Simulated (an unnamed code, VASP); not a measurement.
# MgZn2Te2Se in two plane-wave programs, part 2 of 2

Wanted: the spread between two codes on one cell, functional and k mesh. The cell is generated by rule, not measured, and may not be a known phase. The cell is taken from a series of runs on this material, whose earlier steps may have relaxed, scaled, displaced or heated it; both programs get it as it stands.

VASP 6.6.1 and the unnamed code.

So far. Step 2 (unnamed code: single point, PBEsol): The run ends at a pressure of 0.66 GPa, with forces up to 1.3 eV/Å.

### 3. VASP: single point, PBEsol (continued)

Level of this step: VASP Kohn-Sham DFT of a periodic cell, PBEsol, VASP PAW PBE potentials, recommended; plane waves and PAW (Mg, Se, Te, Zn); invented cell (VASP).

Numbers of over 12 decimals in the logs are rounded to 6 here.

Parts of OUTCAR (step 3):

```text
 ion  position               nearest neighbor table
   1  0.667  0.333  0.667-   2 2.61   4 2.61   2 2.61   4 2.61
   2  0.083  0.417  0.833-   1 2.61   5 2.61   1 2.61   5 2.61
   3  0.417  0.083  0.167-   6 2.61   5 2.61   6 2.61   5 2.61
   4  0.750  0.750  0.500-   6 2.61   1 2.61   1 2.61   6 2.61
   5  0.000  0.000  0.000-   2 2.61   3 2.61   2 2.61   3 2.61
   6  0.333  0.667  0.333-   3 2.61   4 2.61   3 2.61   4 2.61

----------------------------------------------------------------------------------------

  volume of cell :     164.4422

  direct lattice vectors                    reciprocal lattice vectors
     3.015000000  3.015000000  0.000000000     0.165837479  0.165837479 -0.055279160
    -3.015000000  3.015000000  0.000000000    -0.165837479  0.165837479  0.055279160
     3.015000000  0.000000000  9.045000000     0.000000000  0.000000000  0.110558320

 Following reciprocal coordinates:
            Coordinates               Weight
  0.000000  0.000000  0.000000      1.000000
  0.250000  0.000000  0.000000      4.000000
  0.000000 -0.250000  0.000000      4.000000
  0.500000  0.000000  0.000000      2.000000
  0.000000  0.500000 -0.000000      2.000000
  0.250000  0.250000  0.000000      4.000000
  0.500000  0.250000  0.000000      8.000000
  0.250000  0.500000  0.250000      8.000000
 -0.250000  0.250000 -0.000000      8.000000
  0.500000  0.500000  0.000000      2.000000
  0.000000  0.000000  0.250000      2.000000
  0.500000  0.000000  0.250000      2.000000
  0.000000  0.500000  0.250000      2.000000
 -0.250000  0.000000  0.250000      4.000000
  0.000000  0.250000  0.250000      4.000000
 -0.250000  0.250000  0.250000      4.000000
  0.500000  0.500000  0.250000      2.000000
[...]
10      -3.9287      2.00000
     11      -3.8441      2.00000
     12      -3.8409      2.00000
     13      -3.8204      2.00000
     14      -2.3745      2.00000
     15      -2.1823      2.00000
     16      -1.0269      2.00000
     17       0.0497      2.00000
     18       1.1657      2.00000
     19       1.3238      2.00000
     20       1.4537      2.00000
     21       1.6197      2.00000
     22       1.7741      2.00000
     23       4.6513      0.00000
     24       5.3713      0.00000
     25       6.6369      0.00000
     26       7.4988      0.00000
     27       7.6831      0.00000
     28       7.8420      0.00000
     29       8.2273      0.00000
     30       8.4909      0.00000
     31       8.6501      0.00000

 k-point    13 :       0.0000    0.5000    0.2500
  band No.  band energies     occupation
      1      -9.4012      2.00000
      2      -8.3610      2.00000
      3      -8.2636      2.00000
      4      -4.2571      2.00000
      5      -4.2154      2.00000
      6      -4.1634      2.00000
      7      -4.1451      2.00000
      8      -4.0708      2.00000
      9      -3.9949      2.00000
     10      -3.9124      2.00000
     11      -3.8480      2.00000
     12      -3.8275      2.00000
     13      -3.7632      2.00000
     14      -2.3262      2.00000
     15      -2.0327      2.00000
     16      -1.2096      2.00000
     17       0.0723      2.00000
     18       1.1808      2.00000
     19       1.3249      2.00000
     20       1.3825      2.00000
     21       1.6674      2.00000
     22       1.8272      2.00000
     23       4.9916      0.00000
     24       5.3292      0.00000
     25       6.4664      0.00000
     26       7.6109      0.00000
     27       7.8013      0.00000
     28       7.8462      0.00000
     29       8.2092      0.00000
     30       8.2571      0.00000
     31       8.5740      0.00000

 k-point    14 :      -0.2500    0.0000    0.2500
  band No.  band energies     occupation
      1      -9.5589      2.00000
      2      -8.7179      2.00000
      3      -8.1645      2.00000
      4      -4.2700      2.00000
      5      -4.2686      2.00000
      6      -4.1929      2.00000
      7      -4.1284      2.00000
      8      -4.0970      2.00000
      9      -4.0009      2.00000
     10      -3.9499      2.00000
     11      -3.8752      2.00000
     12      -3.8302      2.00000
     13      -3.8185      2.00000
     14      -2.0169      2.00000
     15      -1.0078      2.00000
     16      -0.4331      2.00000
     17      -0.2071      2.00000
     18       0.8443      2.00000
     19       1.5410      2.00000
     20       1.6388      2.00000
     21       1.9444      2.00000
     22       2.0441      2.00000
     23       4.6250      0.00000
     24       5.2619      0.00000
     25       6.1232      0.00000
     26       7.4779      0.00000
     27       7.6605      0.00000
     28       7.8838      0.00000
     29       8.0292      0.00000
     30       8.6542      0.00000
     31       8.6795      0.00000

 k-point    15 :       0.0000    0.2500    0.2500
  band No.  band energies     occupation
      1      -9.5478      2.00000
      2      -8.7236      2.00000
      3      -8.1809      2.00000
      4      -4.2672      2.00000
      5      -4.2617      2.00000
      6      -4.1937      2.00000
      7      -4.1429      2.00000
      8      -4.1162      2.00000
      9      -4.0072      2.00000
     10      -3.9668      2.00000
     11      -3.8584      2.00000
     12      -3.8320      2.00000
     13      -3.7919      2.00000
     14      -1.9689      2.00000
     15      -1.0514      2.00000
     16      -0.3735      2.00000
     17      -0.2694      2.00000
     18       0.8494      2.00000
     19       1.5298      2.00000
     20       1.6365      2.00000
     21       1.9527      2.00000
     22       2.0853      2.00000
     23       4.9627      0.00000
     24       5.2395      0.00000
     25       5.7664      0.00000
     26       7.5111      0.00000
     27       7.6688      0.00000
     28       7.8442      0.00000
     29       8.1204      0.00000
     30       8.5922      0.00000
     31       8.6251      0.00000

------------------------ aborting loop because EDIFF is reached ----------------------------------------

  FORCE on cell =-STRESS in cart. coord.  units (eV):
  Direction    XX          YY          ZZ          XY          YZ          ZX
  --------------------------------------------------------------------------------------
  augment    22.74762    22.74730    22.88752     0.00795     0.00001    -0.00008
  -------------------------------------------------------------------------------------
  Total        1.0087771      1.0087771      0.4050507     -0.6385077      0.0000000      0.0000000
  in kB        9.8286209      9.8286209      3.9464511     -6.2210473      0.0000000      0.0000000
  external PRESSURE =       7.8678976 kB  Pullay stress =       0.0000000 kB

 VOLUME and BASIS-vectors are now :
 -----------------------------------------------------------------------------
  energy-cutoff  :      520.00
  volume of cell :      164.44
      direct lattice vectors                 reciprocal lattice vectors
     3.015000000  3.015000000  0.000000000     0.165837479  0.165837479 -0.055279160
    -3.015000000  3.015000000  0.000000000    -0.165837479  0.165837479  0.055279160
     3.015000000  0.000000000  9.045000000     0.000000000  0.000000000  0.110558320

 POSITION                                       TOTAL-FORCE (eV/Angst)
 -----------------------------------------------------------------------------------
      3.01500      3.01500      6.03000         0.000000     -0.000000      1.308708
      1.50750      1.50750      7.53750        -0.000000      0.000000      0.519937
      1.50750      1.50750      1.50750        -0.000000     -0.000000     -0.169141
      1.50750      4.52250      4.52250        -0.000000     -0.000000     -0.918703
      0.00000      0.00000      0.00000         0.000000     -0.000000     -0.681948
     -0.00000      3.01500      3.01500        -0.000000      0.000000     -0.058853
 -----------------------------------------------------------------------------------
    total drift:                                0.000923      0.000292     -0.000282

  FREE ENERGIE OF THE ION-ELECTRON SYSTEM (eV)
  ---------------------------------------------------
  free  energy   TOTEN  =       -19.2919745389 eV

  energy  without entropy=      -19.2919745389  energy(sigma->0) =      -19.29197454

[... 3 further parts left out ...]
```

The run ends at a pressure of 0.79 GPa, with forces up to 1.3 eV/Å.

### 4. Comparison

Known differences besides the potentials themselves: the data sets hold 82 valence electrons in the unnamed code (on its default PAW (the set named soft_2) files) and 44 in VASP; the cutoff is 420 eV in the unnamed code and 520 eV in VASP; the unnamed code makes its cores anew for this functional, VASP keeps those of its PBE data sets. Total energies have different zeros and are not compared.

Compared:

```
              quantity  unnamed  VASP  difference
        pressure (GPa)    0.66   0.79       -0.13
gap on the k mesh (eV)   1.462  1.464      -0.001
```

Forces (eV/Å; atoms numbered as in POSCAR):

```
atom       unnamed x, y, z          VASP x, y, z
 Mg1   0.000, 0.000, 1.291   0.000, 0.000, 1.309
 Se2   0.000, 0.000, 0.533   0.000, 0.000, 0.520
 Te3  0.000, 0.000, -0.168  0.000, 0.000, -0.169
 Te4  0.000, 0.000, -0.921  0.000, 0.000, -0.919
 Zn5  0.000, 0.000, -0.679  0.000, 0.000, -0.682
 Zn6  0.000, 0.000, -0.057  0.000, 0.000, -0.059
```

The forces differ by 5.3 meV/Å r.m.s., which is 1.2 % of the r.m.s. force of 0.430 eV/Å (both taken over all components). A gap on the mesh is an upper bound, since the band edges may lie between its points.

### 5. Summary of results

```
r.m.s. force difference (single point, PBEsol) : 1.2 % of the r.m.s. force
```

In words: The r.m.s. force difference is 1.2 % of the r.m.s. force (single point, PBEsol), within the 3 % picked in this series as the mark of a large difference. The data sets hold unlike numbers of valence electrons (82 in the unnamed code and 44 in VASP), so part of the differences may come from the potentials. How closely two codes agree says nothing of how well the functional describes the real material.

Wall times of the underlying runs (SCF, PBEsol, MgZn2Te2Se, 6 atoms, k-mesh 4×4×4), on shared hosts:

| program | cutoff | hardware | wall time |
| --- | --- | --- | --- |
| VASP | 520 eV | 1 MPI rank of an x86-64 processor (model not recorded) | not given |
| unnamed code | 420 eV | 8 threads of Arm Neoverse N1 | 4.4 s |

[Lines on the potential files, build, host, timing and source positions are cut from VASP's logs without a mark.]

[Logs are printed without paths, hosts, clocks, repeated set-up lines and the standing remarks that a program may print on its own settings, such as how far it seeks lower states.]

[Hosts, paths, dates, database ids (printed as entryN), source tags and the programs' standing remarks are cut or masked in the printed files.]

[VASP runs that did not converge can be left out without a line of their own.]
